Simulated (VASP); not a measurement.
All values below come from PBEsol GGA, VASP's PBE PAW potentials (set 64) (plane waves; VASP 6.6.1).

VASP input:

**POSCAR**
```
TiSe2
1
    1.7405504111    -3.0147218122     0.0000000000
    1.7405504111     3.0147218122    -0.0000000000
   -0.0000000000     0.0000000000     5.9236139535
Ti Se
1 2
Direct
  0.0000000000   0.0000000000   0.0000000000
  0.3333330000   0.6666670000   0.2604855218
  0.6666670000   0.3333330000   0.7395144782
```

**INCAR**
```
ALGO = Normal
EDIFF = 1E-7
ENCUT = 520
GGA = PS
ICHARG = 11
ISMEAR = 0
LASPH = .TRUE.
LCHARG = .FALSE.
LMAXMIX = 4
LORBIT = 11
LREAL = .FALSE.
LWAVE = .FALSE.
NELM = 100
PREC = Accurate
SIGMA = 0.05
SYSTEM = TiSe2
```

KPOINTS:
```
k-points along high-symmetry lines
10
Line-mode
Reciprocal
  0.000000   0.000000   0.000000 ! GAMMA
  0.500000  -0.000000   0.000000 ! M

  0.500000  -0.000000   0.000000 ! M
  0.333333   0.333333   0.000000 ! K

  0.333333   0.333333   0.000000 ! K
  0.000000   0.000000   0.000000 ! GAMMA

  0.000000   0.000000   0.000000 ! GAMMA
  0.000000   0.000000   0.500000 ! A

  0.000000   0.000000   0.500000 ! A
  0.500000  -0.000000   0.500000 ! L

  0.500000  -0.000000   0.500000 ! L
  0.333333   0.333333   0.500000 ! H

  0.333333   0.333333   0.500000 ! H
  0.000000   0.000000   0.500000 ! A

  0.500000  -0.000000   0.500000 ! L
  0.500000  -0.000000   0.000000 ! M

  0.333333   0.333333   0.500000 ! H
  0.333333   0.333333   0.000000 ! K
```

POTCAR, in this order: Ti_sv Se (PBE.64 set). Program: vasp_std. Read from the step before: CHGCAR.

The resulting files:

### OUTCAR
```
 ion  position               nearest neighbor table
   1  0.000  0.000  0.000-   2 2.53   3 2.53   3 2.53   2 2.53   3 2.53   2 2.53
   2  0.333  0.667  0.260-   1 2.53   1 2.53   1 2.53
   3  0.667  0.333  0.740-   1 2.53   1 2.53   1 2.53
  LATTYP: Found a hexagonal cell.
 ALAT       =     3.4811008803
 C/A-ratio  =     1.7016496095
 Subroutine PRICEL returns:
 Original cell was already a primitive cell.
 Subroutine GETGRP returns: Found 12 space group operations
The static configuration has the point symmetry D_3d.
The dynamic configuration has the point symmetry D_3d.
 Subroutine INISYM returns: Found 12 space group operations
   k-points           NKPTS =     90   k-points in BZ     NKDIM =     90   number of bands    NBANDS=     16
   number of dos      NEDOS =    301   number of ions     NIONS =      3
   total plane-waves  NPLWV =  37632
   dimension x,y,z NGX =    28 NGY =   28 NGZ =   48
   dimension x,y,z NGXF=    56 NGYF=   56 NGZF=   96
   ions per type =               1   2
   PREC   = accura    normal or accurate (medium, high low for compatibility)
   ISTART =      0    job   : 0-new  1-cont  2-samecut
   ICHARG =     11    charge: 1-file 2-atom 10-const
   ISPIN  =      1    spin polarized calculation?
   LNONCOLLINEAR =      F non collinear calculations
   LSORBIT =      F    spin-orbit coupling
...
```

OSZICAR:
```
       N       E                     dE             d eps       ncg     rms          rms(c)
DAV:   1     0.194556476900E+03    0.19456E+03   -0.11891E+04  2888   0.150E+03
DAV:   2    -0.121783497189E+01   -0.19577E+03   -0.19407E+03  3216   0.374E+02
DAV:   3    -0.181079562057E+02   -0.16890E+02   -0.16239E+02  4704   0.989E+01
DAV:   4    -0.185872641698E+02   -0.47931E+00   -0.47654E+00  3320   0.167E+01
DAV:   5    -0.186105227911E+02   -0.23259E-01   -0.23244E-01  4568   0.286E+00
DAV:   6    -0.186107229671E+02   -0.20018E-03   -0.20018E-03  3272   0.262E-01
DAV:   7    -0.186107277749E+02   -0.48078E-05   -0.48074E-05  4680   0.335E-02
DAV:   8    -0.186107278178E+02   -0.42967E-07   -0.43314E-07  3248   0.312E-03
   1 F= -.18610728E+02 E0= -.18609093E+02  d E =-.327006E-02
```

**OUTCAR**
```
 val. band max:        5.4584121865   @ k =   0.2222   0.0000   0.0000

 cond. band min:       5.4938618820   @ k =   0.4630   0.0741   0.0000



 k-point     1 :       0.0000    0.0000    0.0000
  band No.  band energies     occupation
      1     -52.1379      2.00000
      2     -28.4813      2.00000
      3     -28.4578      2.00000
      4     -28.4578      2.00000
      5      -9.0348      2.00000
      6      -7.4766      2.00000
      7      -0.5030      2.00000
      8       2.8773      2.00000
      9       2.8773      2.00000
     10       5.4275      1.75489
     11       5.6281      0.00001
     12       5.6281      0.00001
     13       5.7017      0.00000
     14       5.7691      0.00000
     15       5.7692      0.00000
     16       8.5489      0.00000

 k-point     2 :       0.0556    0.0000    0.0000
  band No.  band energies     occupation
      1     -52.1376      2.00000
      2     -28.4806      2.00000
      3     -28.4610      2.00000
      4     -28.4585      2.00000
      5      -8.9987      2.00000
      6      -7.4637      2.00000
      7      -0.4557      2.00000
      8       2.7855      2.00000
      9       2.8874      2.00000
     10       5.1567      2.00000
     11       5.3203      1.99997
     12       5.4194      1.83614
     13       5.6678      0.00000
     14       6.0170      0.00000
     15       6.0446      0.00000
     16       8.4231      0.00000

 k-point     3 :       0.1111    0.0000    0.0000
  band No.  band energies     occupation
      1     -52.1368      2.00000
      2     -28.4786      2.00000
      3     -28.4705      2.00000
      4     -28.4606      2.00000
      5      -8.8921      2.00000
      6      -7.4264      2.00000
      7      -0.3154      2.00000
      8       2.5447      2.00000
      9       2.9145      2.00000
     10       4.3907      2.00000
     11       4.9522      2.00000
     12       5.3254      1.99995
     13       5.6205      0.00002
     14       6.1868      0.00000
...
```

The density is held fixed in this step, so its total energy and stress have no physical meaning. Without a dispersion term in the relaxation, distances and binding between the weakly bound layers, chains or molecules are unreliable, and so is what depends on them.

The compound is TiSe2 in the 1T layered structure. It was relaxed first.
